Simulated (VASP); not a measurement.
A convergence study with VASP on Li (space group Im-3m): a few settings are varied, all else stays as given below, so the limit is that of these other settings.

```yaml
crystal:
  lattice:
    - [-1.75023, 1.75023, 1.75023]
    - [1.75023, -1.75023, 1.75023]
    - [1.75023, 1.75023, -1.75023]
  atoms:
    - { symbol: Li, position: [0.00000, 0.00000, 0.00000] }
```

Calculation: PBEsol GGA, VASP's PBE PAW potentials (set 64) (plane waves; VASP). The last row used: 400 eV cut-off, 13×13×13 Γ-centred mesh, Gaussian smearing of 0.10 eV, potentials Li_sv. This cut-off is low for Li_sv, so the pressures hold a large negative Pulay stress that a tighter EDIFF doesn't remove: they show SCF convergence, not the crystal's true pressure.

```csv
setting,E (eV/atom),pressure (GPa),irreducible k-points
EDIFF = 1E-01,…,…,84
EDIFF = 1E-02,…,…,84
EDIFF = 1E-03,-1.9754,-4.02,84
EDIFF = 1E-04,-1.9754,-3.83,84
EDIFF = 1E-05,-1.9754,-3.89,84
EDIFF = 1E-06,-1.9754,-3.90,84
EDIFF = 1E-07,-1.9754,-3.90,84
EDIFF = 1E-08,-1.9754,-3.90,84
EDIFF = 1E-10,-1.9754,-3.90,84
EDIFF = 1E-12,-1.9754,-3.90,84
```

### Question
Complete the blanks.

### Answer

- EDIFF = 1E-01, E (eV/atom): -1.9759
- EDIFF = 1E-01, pressure (GPa): -5.99
- EDIFF = 1E-02, E (eV/atom): -1.9760
- EDIFF = 1E-02, pressure (GPa): -5.95

Left out are rungs that failed or repeat a setting and relaxations that didn't move; long series are thinned to 24 rows.

The structure is a typed Li crystal (space group no. 229). The cell was not relaxed at this level.
